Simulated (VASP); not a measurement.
```yaml
crystal:
  lattice:
    - [4.72243, 0.00000, 0.00000]
    - [0.00000, 4.72243, 0.00000]
    - [0.00000, 0.00000, 4.72243]
  atoms:
    - { symbol: Ag, position: [0.75000, 0.25000, 0.75000] }
    - { symbol: Ag, position: [0.25000, 0.75000, 0.75000] }
    - { symbol: Ag, position: [0.75000, 0.75000, 0.25000] }
    - { symbol: Ag, position: [0.25000, 0.25000, 0.25000] }
    - { symbol: O, position: [0.00000, 0.00000, 0.00000] }
    - { symbol: O, position: [0.50000, 0.50000, 0.50000] }
```

The numbers are results of PBEsol GGA, VASP's PBE PAW potentials (set 64) (plane waves; VASP 6.6.1), not measurements. Run with 400 eV cut-off, 4×4×4 Γ-centred mesh, Fermi-Dirac smearing of 0.050 eV, potentials Ag O.

At this cut-off the stress carries a Pulay error, which pulls relaxed volumes low.

Task: Give the stress tensor in GPa (positive for a compressed cell).

Result: 
```
-3.16   0.00   0.00
 0.00  -3.16   0.00
 0.00   0.00  -3.16
```
The pressure is its mean diagonal, -3.16 GPa.

The structure is a typed Ag2O crystal (Pn-3m). The cell was not relaxed at this level. The k-mesh is coarse (spacing up to 0.33 per Å, 2π included), so the numbers may not be converged in it.
